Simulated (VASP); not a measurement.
Given:

```
CELL_PARAMETERS angstrom
      0.00000     2.20923     2.20923
      2.20923     0.00000     2.20923
      2.20923     2.20923     0.00000
ATOMIC_POSITIONS crystal
  Nb 0.00000 0.00000 0.00000
  N  0.51697 0.48303 0.51697
```

These are PBE GGA, VASP's PBE PAW potentials (set 64) (plane waves; VASP 6.6.1) values and carry that method's errors. Numerical set-up: 600 eV cut-off, 14×14×14 Γ-centred mesh, first-order Methfessel-Paxton smearing of 0.10 eV, potentials Nb_sv N.

**Question.** Give the force on each atom (eV/Å).

**Answer.** 
```json
[
 {"atom": "Nb1", "Fx": "0.000", "Fy": "0.497", "Fz": "0.000"},
 {"atom": "N2", "Fx": "0.000", "Fy": "-0.497", "Fz": "0.000"}
]
```

**Question.** Give the stress tensor in GPa (positive for a compressed cell).

**Answer.** 
```
0.27  0.00  0.00
0.00  1.74  0.00
0.00  0.00  0.27
```
The pressure is its mean diagonal, 0.76 GPa.

The compound is NbN in the rock salt structure, the cubic δ form, which competes with hexagonal ones. This cell was strained or had an atom moved on purpose. VASP warned that the highest band is occupied, so more bands are needed.
